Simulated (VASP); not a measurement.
# Ga4SbP3 (I-42m) in VASP: settings compared, part 2 of 2

VASP 6.6.1. The steps go on from the part before.

## 3. Single point, PBE

This run uses another cell than the first one, of 22.86 Å³/atom.

Contents of INCAR:

```
PREC = Accurate ; ENCUT = 520
EDIFF = 1E-7 ; ISMEAR = -1
SIGMA = 0.02 ; LREAL = False
LASPH = True ; NELM = 100
ALGO = Normal ; ISIF = 2
LWAVE = False ; LCHARG = True
GGA = PE ; LELF = True
LVHAR = True ; NBANDS = 46
```

Contents of KPOINTS:

```
Automatic mesh
0
Gamma
  6 6 6
```

Contents of POSCAR:

```
Ga4SbP3
1.0
   -2.8412861915      2.8412861915      5.6640467033
    2.8412861915     -2.8412861915      5.6640467033
    2.8412861915      2.8412861915     -5.6640467033
P Ga Sb
3 4 1
Direct
    0.2500000000      0.7500000000      0.5000000000
    0.5000000000      0.5000000000      0.0000000000
    0.7500000000      0.2500000000      0.5000000000
    0.8636065899      0.3990542251      0.0000000000
    0.1363934101      0.1363934101      0.5354476352
    0.3990542251      0.8636065899      0.0000000000
    0.6009457749      0.6009457749      0.4645523648
    0.0000000000      0.0000000000      0.0000000000
```

Potentials or basis: VASP PAW PBE potentials, release 64 (P, Ga_d, Sb).

Command:

```console
> cat potpaw_PBE.64/P/POTCAR potpaw_PBE.64/Ga_d/POTCAR potpaw_PBE.64/Sb/POTCAR > POTCAR
> mpirun -np 1 vasp_std > vasp.out
```

OUTCAR:

```text
PREC = Accurate
   ENCUT = 520
   EDIFF = 1E-7
   ISMEAR = -1
   LREAL = False
   LASPH = True
   NELM = 100
   ISIF = 2
   GGA = PE

 ion  position               nearest neighbor table
   1  0.250  0.750  0.500-   7 2.42   6 2.42   5 2.42   4 2.42
   2  0.500  0.500  0.000-   4 2.39   5 2.39   6 2.39   7 2.39
   3  0.750  0.250  0.500-   7 2.42   5 2.42   4 2.42   6 2.42
   4  0.864  0.399  0.000-   2 2.39   1 2.42   3 2.42   8 2.62
   5  0.136  0.136  0.535-   2 2.39   1 2.42   3 2.42   8 2.62
   6  0.399  0.864  0.000-   2 2.39   3 2.42   1 2.42   8 2.62
   7  0.601  0.601  0.465-   2 2.39   1 2.42   3 2.42   8 2.62
   8  0.000  0.000  0.000-   5 2.62   4 2.62   6 2.62   7 2.62

  LATTYP: Found a body centered tetragonal cell.
 ALAT       =     5.6825723830
 C/A-ratio  =     1.9934798262

  Lattice vectors:

 A1 = (  -2.8412861915,   2.8412861915,   5.6640467033)
 A2 = (   2.8412861915,  -2.8412861915,   5.6640467033)
 A3 = (   2.8412861915,   2.8412861915,  -5.6640467033)

Analysis of symmetry for initial positions (statically):
=====================================================================
 Subroutine PRICEL returns:
 Original cell was already a primitive cell.

 Routine SETGRP: Setting up the symmetry group for a
 body centered tetragonal supercell.

 Subroutine GETGRP returns: Found  8 space group operations
 (whereof  8 operations were pure point group operations)
 out of a pool of 16 trial point group operations.

The static configuration has the point symmetry D_2d.

Analysis of symmetry for dynamics (positions and initial velocities):
=====================================================================
 Subroutine PRICEL returns:
 Original cell was already a primitive cell.

 Routine SETGRP: Setting up the symmetry group for a
 body centered tetragonal supercell.

 Subroutine GETGRP returns: Found  8 space group operations
 (whereof  8 operations were pure point group operations)
 out of a pool of 16 trial point group operations.

The dynamic configuration has the point symmetry D_2d.

 Subroutine INISYM returns: Found  8 space group operations
 (whereof  8 operations are pure point group operations),
 and found     1 'primitive' translations

----------------------------------------------------------------------------------------

                                     Primitive cell

  volume of cell :     182.9013

  direct lattice vectors                    reciprocal lattice vectors
    -2.841286192  2.841286192  5.664046703     0.000000000  0.175976641  0.088276108
     2.841286192 -2.841286192  5.664046703     0.175976641  0.000000000  0.088276108
     2.841286192  2.841286192 -5.664046703     0.175976641  0.175976641  0.000000000

  length of vectors
     6.944583465  6.944583465  6.944583465     0.196876737  0.196876737  0.248868552

  position of ions in fractional coordinates (direct lattice)
     0.250000000  0.750000000  0.500000000
     0.500000000  0.500000000  0.000000000
     0.750000000  0.250000000  0.500000000
     0.863606590  0.399054225  0.000000000
     0.136393410  0.136393410  0.535447635
     0.399054225  0.863606590  0.000000000
     0.600945775  0.600945775  0.464552365
     0.000000000  0.000000000  0.000000000

[... 34 lines left out ...]

 Found     30 irreducible k-points:

 Following reciprocal coordinates:
            Coordinates               Weight
  0.000000  0.000000  0.000000      1.000000
  0.166667 -0.000000  0.000000      8.000000
  0.333333 -0.000000  0.000000      8.000000
  0.500000  0.000000  0.000000      4.000000
  0.166667  0.166667  0.000000      8.000000
  0.333333  0.166667  0.000000     16.000000
[... 16 lines left out ...]
 -0.333333 -0.333333  0.166667      8.000000
 -0.166667 -0.333333  0.166667      8.000000
 [... further k-points ...]
   k-points           NKPTS =     30   k-points in BZ     NKDIM =     30   number of bands    NBANDS=     46
   number of dos      NEDOS =    301   number of ions     NIONS =      8
   total plane-waves  NPLWV = 157464
   dimension x,y,z NGX =    54 NGY =   54 NGZ =   54
   dimension x,y,z NGXF=   108 NGYF=  108 NGZF=  108
   ions per type =               3   4   1
   NGX,Y,Z   is equivalent  to a cutoff of  12.93, 12.93, 12.93 a.u.
   NGXF,Y,Z  is equivalent  to a cutoff of  25.85, 25.85, 25.85 a.u.
 SYSTEM =  unknown system
   PREC   = accura    normal or accurate (medium, high low for compatibility)
   ISTART =      0    job   : 0-new  1-cont  2-samecut
   ICHARG =      2    charge: 1-file 2-atom 10-const
   ISPIN  =      1    spin polarized calculation?
   LNONCOLLINEAR =      F non collinear calculations
   LSORBIT =      F    spin-orbit coupling
   LASPH  =      T    aspherical Exc in radial PAW
   ENCUT  =  520.0 eV  38.22 Ry    6.18 a.u.  12.91 12.91 12.91*2*pi/ulx,y,z
   NELM   =    100;   NELMIN=  2; NELMDL= -5     # of ELM steps
   EDIFF  = 0.1E-06   stopping-criterion for ELM
   LREAL  =      F    real-space projection
   EDIFFG = 0.1E-05   stopping-criterion for IOM
   NSW    =      0    number of steps for IOM
   IBRION =     -1    ionic relax: 0-MD 1-quasi-New 2-CG
   NFREE  =      0    steps in history (QN), initial steepest desc. (CG)
   ISIF   =      2    stress and relaxation
   ISYM   =      2    0-nonsym 1-usesym 2-fastsym
   POTIM  = 0.5000    time-step for ionic-motion
   TEBEG  =    0.0;   TEEND  =   0.0 temperature during run
   PSTRESS=    0.0 pullay stress
   NELECT =      72.0000    total number of electrons
   NUPDOWN=      -1.0000    fix difference up-down
   EMIN   =  10.00;   EMAX   =-10.00  energy-range for DOS
   EFERMI =   0.00;   METHOD = LEGACY
   ISMEAR =    -1;   SIGMA  =   0.02  broadening in eV -4-tet -1-fermi 0-gaus
   EFERMI_NEDOS =   21; number of points for ismear=-14 and -15
   IALGO  =     38    algorithm
   IMIX   =      4    mixing-type and parameters
     AMIX     =   0.40;   BMIX     =  1.00
     AMIX_MAG =   1.60;   BMIX_MAG =  1.00
  volume/ion in A,a.u.               =      22.86       154.28
  Fermi-wavevector in a.u.,A,eV,Ry     =   1.199813  2.267317 19.586269  1.439550
  Thomas-Fermi vector in A             =   2.335665
   LORBIT       =      0    0 simple, 1 ext, 2 COOP (PROOUT), +10 PAW based schemes
   GGA     = PE    functional components
   LHFCALC =     F    Hartree Fock is set to
   AEXX    =    0.0000 exact exchange contribution
   IVDW    =     0    specifies the selected vdW correction
   LEPSILON=     F    determine dielectric tensor
   LRPA    =     F    only Hartree local field effects (RPA)
 non-spin polarized calculation
  energy-cutoff  :      520.00
  volume of cell :      182.90
 maximum number of plane-waves:      4954
 NGX is ok and might be reduce to    54
   NGX = 25   NGY = 25   NGZ = 25

 number of electron      72.0000000 magnetization

 Free energy of the ion-electron system (eV)
  ---------------------------------------------------
  ext. energy  EPLUGINS =         0.00000000
  ---------------------------------------------------
  free energy    TOTEN  =       -34.41262464 eV

  energy without entropy =      -34.41262464  energy(sigma->0) =      -34.41262464

 E-fermi :   4.8778     XC(G=0):  -9.5138

 val. band max:        4.4975477697   @ k =   0.0000   0.0000   0.0000
 cond. band min:       5.2428522638   @ k =   0.0000   0.0000   0.0000
 fundamental gap:      0.7453044941
 Fermi energy:         4.8778332046

 k-point     1 :       0.0000    0.0000    0.0000
  band No.  band energies     occupation
      1     -10.2879      2.00000
      2     -10.2674      2.00000
      3     -10.2652      2.00000
      4     -10.1983      2.00000
      5     -10.1983      2.00000
      6     -10.1978      2.00000
[... 1165 lines left out ...]
     45       8.7426      0.00000
     46       9.3907      0.00000

 [... further k-points ...]
[... 5 lines left out ...]
  --------------------------------------------------------------------------------------
  -------------------------------------------------------------------------------------
  Total        0.0447831      0.0447831      0.0418497      0.0000000     -0.0000000      0.0000000
  in kB        0.3922910      0.3922910      0.3665944      0.0000000     -0.0000000      0.0000000
  external PRESSURE =       0.3837254 kB  Pullay stress =       0.0000000 kB

 VOLUME and BASIS-vectors are now :
 -----------------------------------------------------------------------------
  energy-cutoff  :      520.00
  volume of cell :      182.90
      direct lattice vectors                 reciprocal lattice vectors
    -2.841286192  2.841286192  5.664046703     0.000000000  0.175976641  0.088276108
     2.841286192 -2.841286192  5.664046703     0.175976641  0.000000000  0.088276108
     2.841286192  2.841286192 -5.664046703     0.175976641  0.175976641  0.000000000

 POSITION                                       TOTAL-FORCE (eV/Angst)
 -----------------------------------------------------------------------------------
      2.84129      0.00000      2.83202         0.000000     -0.000000     -0.000000
      0.00000      0.00000      5.66405         0.000000     -0.000000     -0.000000
      0.00000      2.84129      2.83202         0.000000     -0.000000     -0.000000
     -1.31993      1.31993      7.15177         0.005606     -0.005606      0.005321
      1.52136      1.52136     -1.48772         0.005606      0.005606     -0.005321
      1.31993     -1.31993      7.15177        -0.005606      0.005606      0.005321
      1.31993      1.31993      4.17632        -0.005606     -0.005606     -0.005321
      0.00000      0.00000      0.00000         0.000000     -0.000000     -0.000000
 -----------------------------------------------------------------------------------
    total drift:                                0.000011      0.000011      0.000003

  FREE ENERGIE OF THE ION-ELECTRON SYSTEM (eV)
  ---------------------------------------------------
  free  energy   TOTEN  =       -34.4126246369 eV

  energy  without entropy=      -34.4126246368  energy(sigma->0) =      -34.41262464
```

Wall time 6.1 min (1 thread of AMD EPYC 9R14 (Zen 4), shared host); peak memory 0.49 GiB.

Results:

```
Free energy            : -34.4126 eV
Pressure               : 0.0 GPa
Largest force          : 0.010 eV/Å
Band gap on the k mesh : 0.75 eV
```

Forces in eV/Å, atoms in the order of the input:
```
P    0.000  0.000  0.000
P    0.000  0.000  0.000
P    0.000  0.000  0.000
Ga   0.006 -0.006  0.005
Ga   0.006  0.006 -0.005
Ga  -0.006  0.006  0.005
Ga  -0.006 -0.006 -0.005
Sb   0.000  0.000  0.000
```

Caveat: spin-orbit coupling is left out, which moves the levels of the heavy elements.

## 4. Single point, r2SCAN

Contents of POSCAR:

```
Ga4SbP3
1.0
   -2.8109217451      2.8109217451      5.6062601124
    2.8109217451     -2.8109217451      5.6062601124
    2.8109217451      2.8109217451     -5.6062601124
P Ga Sb
3 4 1
Direct
    0.2500000000      0.7500000000      0.5000000000
    0.5000000000      0.5000000000      0.0000000000
    0.7500000000      0.2500000000      0.5000000000
    0.8636678462      0.3989348045      0.0000000000
    0.1363321538      0.1363321538      0.5352669583
    0.3989348045      0.8636678462      0.0000000000
    0.6010651955      0.6010651955      0.4647330417
    0.0000000000      0.0000000000      0.0000000000
```

Contents of INCAR.step1:

```
SYSTEM = Ga4SbP3
PREC = Accurate
ENCUT = 520
ISMEAR = -1
SIGMA = 0.02
LREAL = .False.
LASPH = .True.
NELM = 60
NBANDS = 46
GGA = PE
ALGO = Normal
EDIFF = 1E-4
LWAVE = .True.
LCHARG = .False.
```

Contents of INCAR.step2:

```
SYSTEM = Ga4SbP3
PREC = Accurate
ENCUT = 520
EDIFF = 1E-6
ISMEAR = -1
SIGMA = 0.02
LREAL = .False.
LASPH = .True.
NELM = 60
ALGO = Normal
ISIF = 2
LWAVE = .False.
LCHARG = .False.
METAGGA = R2SCAN
LMIXTAU = .True.
NBANDS = 46
ISTART = 1
```

Contents of KPOINTS:

```
Automatic mesh
0
Gamma
  6 6 6
  0 0 0
```

Command:

```console
> cat potpaw_PBE.64/P/POTCAR potpaw_PBE.64/Ga_d/POTCAR potpaw_PBE.64/Sb/POTCAR > POTCAR
> cp INCAR.step1 INCAR
> mpirun -np 1 vasp_std > vasp.out
> cp INCAR.step2 INCAR
> mpirun -np 1 vasp_std > vasp.out
```

Run time: 18 min. Hardware: 1 thread of AMD EPYC 9R14 (Zen 4), shared host; peak memory 0.52 GiB.

Results (log left out):

```
Free energy            : -101.6339 eV
Pressure               : 0.0 GPa
Largest force          : 0.009 eV/Å
Band gap on the k mesh : 1.24 eV
```

Forces on the atoms (eV/Å):
```
P    0.000  0.000  0.000
P    0.000  0.000  0.000
P    0.000  0.000  0.000
Ga   0.007 -0.007  0.002
Ga   0.007  0.007 -0.002
Ga  -0.007  0.007  0.002
Ga  -0.007 -0.007 -0.002
Sb   0.000  0.000  0.000
```

Levels at points of the mesh, in eV from the valence-band top:
```tsv
k point	band 32	band 33	band 34	band 35	band 36	band 37	band 38	band 39	band 40	band 41
(0.00, 0.00, 0.00)	-2.80	-2.80	-0.03	0.00	0.00	1.24	1.69	2.20	3.78	3.78
(0.50, 0.00, 0.00)	-2.69	-2.40	-2.05	-1.60	-1.02	3.14	3.22	3.31	3.80	3.83
(0.50, 0.50, 0.00)	-1.66	-1.50	-1.13	-0.77	-0.63	1.33	1.83	2.72	3.50	4.56
(0.50, 0.50, 0.50)	-2.42	-2.19	-2.19	-1.29	-1.29	1.43	1.80	1.80	1.94	2.00
```

Caveat: the PAW data sets were made with another functional, which shifts forces and pressure a little; spin-orbit coupling is left out, which moves the levels of the heavy elements. A k mesh can miss the band edges.

## 5. The runs side by side

| level | cell | gap on the mesh (eV) | pressure (GPa) | largest force (eV/Å) |
| --- | --- | --- | --- | --- |
| PBE | a = 6.873 Å, angles 131.7, 131.7, 70.7°, 8 atoms | 0.89 | 2.3 | 0.06 |
| PBE | a = 6.945 Å, angles 131.7, 131.7, 70.7°, 8 atoms | 0.75 | 0.0 | 0.01 |
| r2SCAN | a = 6.873 Å, angles 131.7, 131.7, 70.7°, 8 atoms | 1.24 | 0.0 | 0.01 |

Alike in all rows: task single point; potentials or basis VASP PAW PBE potentials, release 64 (P, Ga_d, Sb); no spin polarisation; k mesh 6 × 6 × 6; cutoff (eV) 520; smearing fermi-dirac 0.02 eV.

Caveats: spin-orbit coupling is left out, which moves the levels of the heavy elements; the PAW data sets were made with another functional, which shifts forces and pressure a little (at least some runs).

Absolute energies hang on the potentials; compare differences alone.
